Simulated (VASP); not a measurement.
OSZICAR of a VASP run on Pd (fcc):

**OSZICAR**
```
       N       E                     dE             d eps       ncg     rms          rms(c)
DAV:   1     0.360134413387E+02    0.36013E+02   -0.52852E+03  2642   0.102E+03
DAV:   2    -0.648287702330E+01   -0.42496E+02   -0.41338E+02  2814   0.192E+02
DAV:   3    -0.682770509727E+01   -0.34483E+00   -0.34395E+00  3087   0.203E+01
DAV:   4    -0.682926194059E+01   -0.15568E-02   -0.15567E-02  3020   0.125E+00
DAV:   5    -0.682927811135E+01   -0.16171E-04   -0.16169E-04  3167   0.108E-01    0.102E+01
DAV:   6    -0.650292219951E+01    0.32636E+00   -0.13574E+00  2679   0.112E+01    0.490E+00
DAV:   7    -0.648317180165E+01    0.19750E-01   -0.14759E-02  3243   0.105E+00    0.244E+00
DAV:   8    -0.647690324413E+01    0.62686E-02   -0.19212E-03  2883   0.483E-01    0.918E-02
DAV:   9    -0.647690197674E+01    0.12674E-05   -0.50855E-05  3538   0.754E-02    0.256E-02
DAV:  10    -0.647690516582E+01   -0.31891E-05   -0.34396E-06  2939   0.212E-02    0.421E-03
DAV:  11    -0.647690512487E+01    0.40943E-07   -0.57463E-08  1483   0.208E-03
   1 F= -.56264664E+01 E0= -.56265384E+01  d E =-.562647E+01
```

**Question.** Which electronic solver shows in the log?

**Answer.** It is blocked Davidson (ALGO = Normal, or the opening steps of other solvers). The INCAR had ALGO = Normal.

**Question.** Can the final energy be trusted as converged?

**Answer.** The run converged. It stopped with EDIFF = 1E-6, NELM = 100, NSW = 40 and EDIFFG = -0.02 after 1 ionic step (LDA (Ceperley-Alder, Perdew-Zunger), plane waves, VASP's LDA PAW potentials (set 64)).

The compound is Pd in the fcc structure. This relaxation ran under an external pressure of 10 GPa, so F and E0 in the last line include the pressure-volume term (an enthalpy) and lie above the electronic energy of the last DAV step.
